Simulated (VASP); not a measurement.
All values below come from PBE GGA, VASP's PBE PAW potentials (set 64) (plane waves; VASP).

Input for VASP

**POSCAR**
```
AlB2
1
    1.5031607221    -2.6035502790     0.0130177514
    1.5031607221     2.6035502790    -0.0130177514
    0.0000000000    -0.0164610860     3.2922172008
Al B
1 2
Direct
  0.0000000000   1.0000000000   0.0000000000
  0.3333330000   0.6666670000   0.5000000000
  0.6666670000   0.3333330000   0.5000000000
```

**KPOINTS**
```
Regular mesh
0
gamma
12 12 8
0 0 0
```

### INCAR
```
SYSTEM = AlB2
PREC = Accurate
ENCUT = 600
EDIFF = 1E-7
NELM = 100
ALGO = Normal
LREAL = .FALSE.
LASPH = .TRUE.
ISMEAR = 1
SIGMA = 0.1
GGA = PE
LWAVE = .FALSE.
LCHARG = .FALSE.
ISIF = 2
IBRION = 2
NSW = 30
EDIFFG = -0.01
```

POTCAR, in this order: Al B (PBE.64 set). Program: vasp_std.

### Question
Estimate the energy per atom (σ→0), band gap (on the k-mesh).

### Answer

| Property | Value |
|---|---|
| energy per atom (σ→0) | -5.762 eV/atom |
| band gap (on the k-mesh) | none (metal, semimetal or under 0.01 eV) |

### OSZICAR
```
...
DAV:   6    -0.174819518055E+02    0.13605E+01   -0.30032E+00  6032   0.102E+01    0.256E+00
DAV:   7    -0.172892239538E+02    0.19273E+00   -0.97252E-01  7048   0.579E+00    0.889E-01
DAV:   8    -0.172869846833E+02    0.22393E-02   -0.14757E-02  5704   0.135E+00    0.175E-01
DAV:   9    -0.172867801118E+02    0.20457E-03   -0.16354E-03  7544   0.250E-01    0.656E-02
DAV:  10    -0.172867775403E+02    0.25715E-05   -0.44508E-05  6544   0.584E-02    0.207E-02
DAV:  11    -0.172867781736E+02   -0.63325E-06   -0.27492E-06  7464   0.148E-02    0.423E-03
DAV:  12    -0.172867781350E+02    0.38547E-07   -0.26811E-08  5520   0.174E-03
   1 F= -.17286778E+02 E0= -.17286785E+02  d E =-.172868E+02
```

The compound is AlB2 in the AlB2 type structure. This cell was strained or had an atom moved on purpose. The electron count is odd and the run is not spin-polarised, which forces a metal.
